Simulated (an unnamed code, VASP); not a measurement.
## Cross-check of Al4Cl (Cl/Al(100)) between VASP and the unnamed code

Aim: how closely do two programs agree when they are given the same cell, functional and k mesh? The structure shown is the start of the unnamed-code relaxation below; VASP solves that cell, so the two are compared at the walk's first step.

Method: plane waves, with VASP 6.6.1 beside it; PBE, in the unnamed code.

## (1) The structure

The cell holds 5 atoms: 4 Al and 1 Cl. Its edges and angles: a = 2.864 Å, b = 2.864 Å, c = 25.170 Å, α = 90.0°, β = 90.0°, γ = 90.0°. Vacuum lies along c.

## (2) the unnamed code: relaxation, PBE

The unnamed code runs on its default PAW (the set named soft_2) files.

The two programs are compared at the cell with which this relaxation starts, whose forces are those of its first step.

The input, input.yaml:

```yaml
crystal:
  lattice:
    - [2.8637824638, 0.0, 0.0]
    - [0.0, 2.8637824638, 0.0]
    - [0.0, 0.0, 25.1699217993]
  atoms:
    - { symbol: Al, position: [0.5, 0.5, 0.3575696449] }
    - { symbol: Al, position: [0.0, 0.0, 0.438022815] }
    - { symbol: Al, position: [0.5, 0.5, 0.5178535077] }
    - { symbol: Al, position: [0.0, 0.0, 0.5993618206] }
    - { symbol: Cl, position: [0.5, 0.5, 0.6424303551] }
kpoints:
  mp_grid: { grid: [12, 12, 1] }
hamiltonian:
  xc: pbe
scf:
  occupations: { method: fermi_dirac, width: 0.1 }
  convergence: { dr2_threshold: 1.0e-08 }
efield:
  axis: 3
  dipole_correction: true
  ramp_position: 0.97
  ramp_width: 0.06
relax:
  f_tol: 0.02
  max_steps: 60
  constraints: [{ sites: [0, 1] }]
output:
  write_potential: true
  write_density: true
  volumetric_format: npy
```

Run with:

```sh
> dft run input.yaml --threads 2 --pin off --max-ram 4096MiB --backend cpu --events-out ev --progress --plain --runs-dir out
```

Numbers of over 12 decimals in the logs are rounded to 6 here.

Log:

```text
Engine: dft, aarch64-unknown-linux-gnu
Pseudopotentials: kind: paw
Pseudopotential: Al, paw, valence charge 3, recommended cutoff 420 eV (normal), Al.paw
Pseudopotential: Cl, paw, valence charge 7, recommended cutoff 420 eV (normal), Cl.paw
Functional definition: PBE
  parameter kappa = 0.804
  parameter beta = 0.066725
  exchange = pbe_x(kappa = kappa, mu = beta*pi^2/3)
  correlation = pbe_c(beta = beta)
Crystal: 5 atoms, lattice volume = 206.425 Å³
Basis set: ecut = 420 eV, 4041 PW (Γ), exchange–correlation on 40×40×360 points (8 copies of the dense FFT grid, shifted against one another)
Bands: 15, of which v1, the nominal top of the filled ones, is band 10 counted from 1 (9 counted from 0)
Symmetry: 8 space group operations
Space group: P4mm (ITA 99), of the structure as read, at distance tolerance 5.9e-5 Å
k-points: 28 of 144
Non-local potential: Al, projectors of the file, l = 0: 2, l = 1: 2, l = 2: 1
Non-local potential: Cl, projectors of the file, l = 0: 2, l = 1: 2, l = 2: 2
PAW form: soft (Blöchl's): semilocal exchange-correlation on the pseudo side does not see the compensation charge
PAW one-centre angular grid: Al, 110 points (default); XC on 64 Gauss nodes
PAW one-centre angular grid: Cl, 110 points (default); XC on 64 Gauss nodes
Initial density: superposition of atomic densities (neutral atoms: chi_scale 0, normalization atom), corrected by the library's trained network
Initial wavefunctions: pseudopotential atomic-orbital guess
Functional: x = pbe(κ = 0.804, μ = 0.219515), c = pbe(β = 0.066725)
SCF iter   1: F=—  HF=-3228.619057 eV  |F-HF|=—  |Δ(HF+E_count)|=         —  Δρ=3.97e-3  dr2=5.60e-1  ethr=1.77e-3  p=0.037 e·Å  D=3.21e-2 V/Å  ΔV_dip=-0.81 eV  dr2_dipole=2.20e-1  V_vac-E_F(+/−)=3.37/4.18 eV  ⟨swp⟩=8.8  Hψ=3447  notcnv=0
efield: sawtooth ramp at fractional position 0.9700 (set: `efield.ramp_position`, or a place that a band, a saddle search or an elastic batch's reference lends), width 0.0600; the density the first Hamiltonian is built on has a dipole p = 0.037 e·Å; the dipole correction subtracts the counter field D = 3.21e-2 V/Å, which shifts the + side's vacuum level by -0.81 eV against the − side's; the planar-averaged density in the ramp window peaks in size at 2.0e-5 e/Å³
preconditioner: auto → LDOS  [metal: Δε(μ)=0.043 eV  Ē_g=7.921 eV  σ=0.100 eV  W_gap=0.11  n_scr=14 (ndim 8)  ℏωp=10.7 eV  f_vac=0.544  D(μ)=1.23/eV (n_scr^D=8)  β→1.0]
SCF iter   2: F=—  HF=-3228.607916 eV  |F-HF|=—  |Δ(HF+E_count)|=   1.11e-2  Δρ=2.94e-3  dr2=4.54e-1  ethr=1.77e-3  p=0.101 e·Å  D=8.84e-2 V/Å  ΔV_dip=-2.22 eV  dr2_dipole=1.95e-1  V_vac-E_F(+/−)=2.15/4.37 eV  ⟨swp⟩=2.9  Hψ=917  notcnv=0
SCF iter   3: F=—  HF=-3228.583132 eV  |F-HF|=—  |Δ(HF+E_count)|=   2.48e-2  Δρ=5.88e-4  dr2=1.56e-3  ethr=1.77e-3  p=0.071 e·Å  D=6.23e-2 V/Å  ΔV_dip=-1.57 eV  dr2_dipole=1.01e-4  V_vac-E_F(+/−)=2.74/4.31 eV  ⟨swp⟩=1.8  Hψ=617  notcnv=0
SCF iter   4: F=—  HF=-3228.583554 eV  |F-HF|=—  |Δ(HF+E_count)|=   4.21e-4  Δρ=2.11e-4  dr2=1.53e-4  ethr=8.23e-6  p=0.073 e·Å  D=6.43e-2 V/Å  ΔV_dip=-1.62 eV  dr2_dipole=3.42e-7  V_vac-E_F(+/−)=2.68/4.30 eV  ⟨swp⟩=2.3  Hψ=864  notcnv=0
SCF iter   5: F=—  HF=-3228.583542 eV  |F-HF|=—  |Δ(HF+E_count)|=   1.16e-5  Δρ=4.60e-5  dr2=2.16e-5  ethr=8.06e-7  p=0.073 e·Å  D=6.38e-2 V/Å  ΔV_dip=-1.61 eV  dr2_dipole=5.21e-6  V_vac-E_F(+/−)=2.69/4.30 eV  ⟨swp⟩=2.2  Hψ=685  notcnv=0
SCF iter   6: F=—  HF=-3228.583762 eV  |F-HF|=—  |Δ(HF+E_count)|=   2.20e-4  Δρ=2.50e-5  dr2=5.31e-6  ethr=1.14e-7  p=0.073 e·Å  D=6.38e-2 V/Å  ΔV_dip=-1.61 eV  dr2_dipole=1.58e-8  V_vac-E_F(+/−)=2.69/4.30 eV  ⟨swp⟩=2.5  Hψ=705  notcnv=0
SCF iter   7: F=—  HF=-3228.583740 eV  |F-HF|=—  |Δ(HF+E_count)|=   2.27e-5  Δρ=4.73e-6  dr2=4.71e-8  ethr=2.80e-8  p=0.073 e·Å  D=6.37e-2 V/Å  ΔV_dip=-1.60 eV  dr2_dipole=3.91e-9  V_vac-E_F(+/−)=2.69/4.29 eV  ⟨swp⟩=2.2  Hψ=651  notcnv=0
SCF iter   8: F=—  HF=-3228.583740 eV  |F-HF|=—  |Δ(HF+E_count)|=   1.27e-7  Δρ=1.63e-6  dr2=1.28e-8  ethr=5.26e-11  p=0.073 e·Å  D=6.37e-2 V/Å  ΔV_dip=-1.60 eV  dr2_dipole=7.34e-11  V_vac-E_F(+/−)=2.69/4.29 eV  ⟨swp⟩=10.8  Hψ=3150  notcnv=0
SCF iter   9: F=-3228.583740 eV  HF=-3228.583740 eV  |F-HF|=1.43e-9  |Δ(HF+E_count)|=   1.05e-8  Δρ=2.97e-7  dr2=6.51e-10  ethr=5.26e-11  p=0.073 e·Å  D=6.37e-2 V/Å  ΔV_dip=-1.60 eV  dr2_dipole=4.11e-11  V_vac-E_F(+/−)=2.69/4.29 eV  ⟨swp⟩=9.0  Hψ=2682  notcnv=0
SCF 1 converged in 9 iterations: F = -3228.583740 eV  dr2 = 6.51e-10
  greatest PAW one-centre occupation: 0.913 electrons in one spin orbital (limit 2), on the Cl atom at site 4 (counted from 0), in its partial waves of l = 0
relax step   1: F+E_penalty+E_count = -3228.58373994 eV  Δ(F+E_penalty+E_count) = +0.000e0 eV  max|allowed force component| = 4.024e0 eV/Å  Δτ_max = 0.0000 Å  (9 SCF iters, accepted)
[...]
relax step   5: F+E_penalty+E_count = -3229.62784052 eV  Δ(F+E_penalty+E_count) = -3.678e-4 eV  max|allowed force component| = 2.075e-2 eV/Å  Δτ_max = 0.0078 Å  (6 SCF iters, accepted)
[...]
relax step   6: F+E_penalty+E_count = -3229.62786411 eV  Δ(F+E_penalty+E_count) = -2.359e-5 eV  max|allowed force component| = 2.807e-3 eV/Å  Δτ_max = 0.0016 Å  (5 SCF iters, accepted)
NSCF: frozen V_eff on 28 k-points
the band table was solved once a step of the walk had ended and its energy, with any forces and stress, was formed, with the checks that follow a solve (3663 applications of the Hamiltonian). They found nothing against the state; the energy, forces and stress were not computed again (output.eigenvalues in the input reference)
WARN: The input density's exchange-correlation potential varies sharply where the density is thin. Do not read a vacuum level from v_tot or v_xc, or from such a field of the output density. On a cell that repeats whose density bears no net charge and no dipole along the vacuum's axis use v_es (v_loc + v_h of the components); under efield.dipole_correction with no amplitude use v_es + v_field, which holds any external [...]
SCF converged after 5 iterations
Free energy (F): -3229.627864 eV
Harris-Foulkes:  -3229.627864 eV  (|F-HF|=3.65e-9)
Internal energy: -3229.586352 eV  (E = F + TS)
E sigma→0 (E₀):  -3229.607108 eV
Entropy (-TS):   -0.041512 eV (-8.302 meV/atom)
Fermi energy:    0.733387 eV
Dipole field:    D = -0.008755 V/Å  (p = -0.009987 e·Å, saw-weighted, corrected)
Work function:   Φ+ = 4.4083 eV   Φ− = 4.1879 eV
Levels:          The Fermi level and band energies are counted from a zero that moves with the ramp; work functions are not
--- Per-component energies (eV) ---
  E_band       = -98.070161
  E_kinetic    = 253.898063
  E_local      = -6455.424904  (includes V_loc(G=0)·N_el)
  E_nonlocal   = 70.485366
  E_hartree    = 3141.006548
  E_xc         = -266.181965
  E_vxc        = -238.044121  (∫ρ·V_xc dr)
  E_paw        = -2528.323773  (= ΣΔE_a)
  E_vpaw       = -11.181601  (= ΣTr[D̂ρ^β])
  E_aug_tail   = 0.000083  (compensation charges beyond the density's cutoff)
  E_efield     = 0.000044  (sawtooth field / dipole correction)
  E_vefield    = 0.181531  (∫n·V_field dr)
  E_ewald      = 2554.954187
  E_smearing   = -0.041512  (= −TS)
  E_closure    = -0.000000  (closes the sum)
  Σ components = -3229.627864   (vs F -3229.627864, Δ=0.00e0)
--- Forces (eV/Å), atoms counted from 1 ---
  atom   1  Al     0.00000000     0.00000000     0.00750809
  atom   2  Al     0.00000000     0.00000000    -0.00799849
  atom   3  Al     0.00000000     0.00000000     0.00038618
  atom   4  Al     0.00000000     0.00000000     0.00280726
  atom   5  Cl    -0.00000000     0.00000000    -0.00270891
  max |Σ_I F_I| component: 5.88e-6 eV/Å
--- Band table (eV; the first three rows and the last of 28) ---
  k-point 0: bands = [... 6 lower, -1.9468, -1.9468, 1.2177, 3.5621, 4.7059, 4.9324, 5.4964, 5.5889, ... 1 higher]
  k-point 1: bands = [... 6 lower, -2.0069, -1.8995, 1.3565, 3.7361, 4.0981, 4.8386, 5.0732, 5.2875, ... 1 higher]
  k-point 2: bands = [... 6 lower, -1.7664, -1.6902, 1.6117, 1.9428, 3.1940, 4.1832, 5.0440, 5.2840, ... 1 higher]
  k-point 27: bands = [... 6 lower, -0.8852, -0.5282, -0.5282, -0.4829, 0.3562, 1.3001, 1.5564, 1.5585, ... 1 higher]
--- Relaxed structure (6 steps of the walk, 6 accepted, 0 SCFs on fresh bases) ---
  F+E_penalty+E_count = -3229.62786411 eV   max|allowed force component| = 2.807e-3 eV/Å
  atoms:
    - { symbol: Al, position: [0.5, 0.5, 0.357570] }
    - { symbol: Al, position: [0.0, 0.0, 0.438023] }
    - { symbol: Al, position: [0.5, 0.5, 0.516014] }
    - { symbol: Al, position: [0, 0.0, 0.593284] }
    - { symbol: Cl, position: [0.5, 0.5, 0.658390] }
```

Run time: 22 s. Hardware: 2 threads of Arm Neoverse V1, shared host; peak memory 0.41 GiB.

Reading the cycles: dr2 is the Hartree energy of the density residual (eV), the measure of convergence; HF is the Harris–Foulkes estimate of the energy, which meets the free energy F at convergence.

## (3) VASP: single point, PBE, start cell, pair 1

The same cell, functional, mesh and smearing now go to VASP, with its own data sets.

Lines of VASP's logs that name or quote its potential files are left out.

The input, INCAR:

```
SYSTEM = Al4Cl
PREC = Accurate
ENCUT = 400
EDIFF = 1E-06
NELM = 120
ISMEAR = -1
SIGMA = 0.1
LREAL = .FALSE.
ALGO = Normal
GGA = PE
NBANDS = 15
LORBIT = 11
LWAVE = .FALSE.
LCHARG = .FALSE.
ISIF = 2
LDIPOL = .TRUE.
IDIPOL = 3
DIPOL = 0.5 0.5 0.513
LVHAR = .TRUE.
LASPH = .TRUE.
GGA_COMPAT = .FALSE.
NELMDL = -8
KPAR = 4
```

The input, POSCAR:

```
Al4Cl
1.0
    2.8637824638      0.0000000000      0.0000000000
    0.0000000000      2.8637824638      0.0000000000
    0.0000000000      0.0000000000     25.1699217993
Al Cl
4 1
Direct
    0.4999999190      0.4999999190      0.3575696449
    0.9999999190      0.9999999190      0.4380228150
    0.4999999190      0.4999999190      0.5178534961
    0.9999999190      0.9999999190      0.5993618145
    0.4999999190      0.4999999190      0.6424303631
```

The input, KPOINTS:

```
Automatic mesh
0
Gamma
12 12 1
0 0 0
```

Potentials, in the order of the species: Al and Cl (PBE family, release 64).

Run with:

```sh
> mpirun -np 4 vasp_std
```

Log:

```text
[banner, memory and clock lines left out]
running    4 mpi-ranks, on    1 nodes
 distrk:  each k-point on    1 cores,    4 groups
 distr:  one band on    1 cores,    1 groups

 POSCAR found type information on POSCAR AlCl
 POSCAR found :  2 types and       5 ions
 LDA part: xc-table for (Slater+PW92), standard interpolation
 POSCAR, INCAR and KPOINTS ok, starting setup
 FFT: planning ... GRIDC
 FFT: planning ... GRID_SOFT
 FFT: planning ... GRID
 WAVECAR not read
 entering main loop
       N       E                     dE             d eps       ncg     rms          rms(c)
DAV:   1     0.940192614101E+02    0.94019E+02   -0.55172E+03   840   0.735E+02
DAV:   2    -0.644495585863E+01   -0.10046E+03   -0.94787E+02  1344   0.151E+02
DAV:   3    -0.168504476871E+02   -0.10405E+02   -0.10275E+02  1136   0.544E+01
DAV:   4    -0.171662160535E+02   -0.31577E+00   -0.31545E+00  1172   0.115E+01
DAV:   5    -0.171775814154E+02   -0.11365E-01   -0.11364E-01  1319   0.215E+00
DAV:   6    -0.171781820519E+02   -0.60064E-03   -0.60063E-03  1383   0.425E-01
DAV:   7    -0.171781903708E+02   -0.83189E-05   -0.83189E-05  1362   0.395E-02
DAV:   8    -0.171781907101E+02   -0.33930E-06   -0.33924E-06  1173   0.652E-03    0.101E+01
DAV:   9    -0.167226652456E+02    0.45553E+00   -0.16314E+01  1126   0.172E+01    0.812E+00
DAV:  10    -0.177683230888E+02   -0.10457E+01   -0.31120E+01  1205   0.177E+01    0.462E+00
DAV:  11    -0.161685815108E+02    0.15997E+01   -0.23349E+01  1261   0.167E+01    0.192E+00
DAV:  12    -0.158947985764E+02    0.27378E+00   -0.22100E+00  1085   0.489E+00    0.553E-01
DAV:  13    -0.158848838943E+02    0.99147E-02   -0.11735E-01  1176   0.170E+00    0.316E-01
DAV:  14    -0.158839678839E+02    0.91601E-03   -0.11866E-02  1164   0.617E-01    0.181E-01
[...]
DAV:  21    -0.158830597332E+02   -0.95114E-04   -0.79034E-06   988   0.119E-02    0.334E-03
DAV:  22    -0.158830939797E+02   -0.34246E-04   -0.41913E-06   935   0.778E-03    0.157E-03
DAV:  23    -0.158831064495E+02   -0.12470E-04   -0.12729E-06   850   0.420E-03    0.683E-04
DAV:  24    -0.158831112251E+02   -0.47756E-05   -0.57084E-07   857   0.274E-03    0.391E-04
DAV:  25    -0.158831160608E+02   -0.48357E-05   -0.30217E-07   752   0.166E-03    0.391E-04
DAV:  26    -0.158831180213E+02   -0.19605E-05   -0.49384E-08   679   0.781E-04    0.286E-04
DAV:  27    -0.158831199737E+02   -0.19523E-05   -0.83241E-08   672   0.734E-04    0.178E-04
DAV:  28    -0.158831202391E+02   -0.26541E-06   -0.83054E-09   679   0.327E-04
   1 F= -.15883120E+02 E0= -.15861561E+02  d E =-.431187E-01
```

OUTCAR, selected parts (step 3):

```text
ion  position               nearest neighbor table
   1  0.500  0.500  0.358-   2 2.86   2 2.86   2 2.86   2 2.86
   2  1.000  1.000  0.438-   3 2.85   3 2.85   3 2.85   3 2.85   1 2.86   1 2.86   1 2.86   1 2.86

  LATTYP: Found a simple tetragonal cell.
 ALAT       =     2.8637824638
 C/A-ratio  =     8.7890480920

 Subroutine GETGRP returns: Found  8 space group operations
 (whereof  8 operations were pure point group operations)

The static configuration has the point symmetry C_4v.

 Found     28 irreducible k-points:

   k-points           NKPTS =     28   k-points in BZ     NKDIM =     28   number of bands    NBANDS=     15

   dimension x,y,z NGX =    20 NGY =   20 NGZ =  168
   dimension x,y,z NGXF=    40 NGYF=   40 NGZF=  336

   ENCUT  =  400.0 eV  29.40 Ry    5.42 a.u.   4.67  4.67 41.05*2*pi/ulx,y,z

   NELECT =      19.0000    total number of electrons

 k-points in reciprocal lattice and weights: Automatic mesh
   0.00000000  0.00000000  0.00000000       0.007
   0.08333333  0.00000000  0.00000000       0.028
   0.16666667  0.00000000  0.00000000       0.028
   0.25000000  0.00000000  0.00000000       0.028
   0.33333333  0.00000000  0.00000000       0.028
   0.41666667  0.00000000  0.00000000       0.028
   0.50000000  0.00000000  0.00000000       0.014
   0.08333333  0.08333333  0.00000000       0.028
   0.16666667  0.08333333  0.00000000       0.056
[...]
0.50000000  0.41666667  0.00000000       0.028
   0.50000000  0.50000000  0.00000000       0.007

 dipolmoment           0.000000      0.000000     -0.074598 electrons x Angstroem

 average (electrostatic) potential at core
       1 -79.3215       2 -79.2942       3 -79.3182       4 -80.5737       5 -98.1863

 E-fermi :   1.2634

 k-point     1 :       0.0000    0.0000    0.0000
  band No.  band energies     occupation
    ...
      4      -6.7648      2.00000
      5      -4.6689      2.00000
      6      -4.6689      2.00000
      7      -4.1792      2.00000
      8      -1.3824      2.00000
      9       1.9000      0.00343
     10       2.9377      0.00000
     11       3.4143      0.00000
     12       3.4883      0.00000
     13       4.4961      0.00000
    ...

 k-point     2 :       0.0833    0.0000    0.0000
  band No.  band energies     occupation
    ...
      4      -6.6556      2.00000
      5      -5.2987      2.00000
      6      -4.6183      2.00000
      7      -4.0647      2.00000
      8      -1.2648      2.00000
      9       2.1636      0.00025
     10       3.1275      0.00000
     11       3.5795      0.00000
     12       3.7343      0.00000
     13       4.6129      0.00000
    ...

 k-point     3 :       0.1667    0.0000    0.0000
  band No.  band energies     occupation
    ...
      4      -6.6271      2.00000
      5      -6.3307      2.00000
      6      -4.4751      2.00000
      7      -3.7504      2.00000
      8      -0.9329      2.00000
      9       2.4417      0.00002
     10       2.7776      0.00000
     11       3.2852      0.00000
     12       3.7430      0.00000
     13       4.1274      0.00000
    ...

  Total        5.9751880      5.9751880      4.5112763      0.0000000     -0.0000000      0.0000000
  in kB       46.3767426     46.3767426     35.0145133      0.0000000     -0.0000000      0.0000000
  external PRESSURE =      42.5893328 kB  Pullay stress =       0.0000000 kB

  energy-cutoff  :      400.00
  volume of cell :      206.42
      direct lattice vectors                 reciprocal lattice vectors
     2.863782464  0.000000000  0.000000000     0.349188534  0.000000000  0.000000000
     0.000000000  2.863782464  0.000000000     0.000000000  0.349188534  0.000000000
     0.000000000  0.000000000 25.169921799     0.000000000  0.000000000  0.039729961

 POSITION                                       TOTAL-FORCE (eV/Angst)
 -----------------------------------------------------------------------------------
      1.43189      1.43189      9.00000         0.000000     -0.000000      0.022684
      2.86378      2.86378     11.02500         0.000000      0.000000      0.000399
      1.43189      1.43189     13.03433         0.000000     -0.000000     -0.140162
      2.86378      2.86378     15.08589         0.000000     -0.000000     -3.931013
      1.43189      1.43189     16.16992         0.000000     -0.000000      4.048092
 -----------------------------------------------------------------------------------
    total drift:                                0.000184      0.000184     -0.000179

  FREE ENERGIE OF THE ION-ELECTRON SYSTEM (eV)
  ---------------------------------------------------
  free  energy   TOTEN  =       -15.8831202391 eV

  energy  without entropy=      -15.8400014893  energy(sigma->0) =      -15.86156086

 vacuum level on the upper side and lower side of the slab         3.913         5.560

 total charge
# of ion       s       p       d       tot
------------------------------------------
    1        0.473   0.291   0.000   0.764
    2        0.421   0.350   0.000   0.771
    3        0.429   0.338   0.000   0.767
    4        0.457   0.348   0.000   0.806
    5        1.611   3.594   0.000   5.204
--------------------------------------------------
tot          3.391   4.920   0.000   8.311

[... 3 further parts left out ...]
```

This run has no spin polarisation. Its electron count is odd, so without a moment it is a metal by construction.

## (4) Comparison

Known differences besides the potentials themselves: the cutoff is 420 eV in the unnamed code and 400 eV in VASP. Total energies have different zeros and are not compared.

Forces (eV/Å; atoms numbered as in POSCAR):

```
atom       unnamed x, y, z          VASP x, y, z
 Al1   0.000, 0.000, 0.021   0.000, 0.000, 0.023
 Al2  0.000, 0.000, -0.001   0.000, 0.000, 0.000
 Al3  0.000, 0.000, -0.138  0.000, 0.000, -0.140
 Al4  0.000, 0.000, -3.905  0.000, 0.000, -3.931
 Cl5   0.000, 0.000, 4.024   0.000, 0.000, 4.048
```

The forces differ by 9.3 meV/Å r.m.s., which is 0.6 % of the r.m.s. force of 1.457 eV/Å (both taken over all components). Where the cell holds vacuum, a pressure given here is an average over it and none of the material.

(Continued in part 2 of 2.)

[Lines on the potential files, build, host, timing and source positions are cut from VASP's logs without a mark.]

[Logs are printed without paths, hosts, clocks, repeated set-up lines and the standing remarks that a program may print on its own settings, such as how far it seeks lower states.]

[Hosts, paths, dates, database ids (printed as entryN), source tags and the programs' standing remarks are cut or masked in the printed files.]

[VASP runs that did not converge can be left out without a line of their own.]
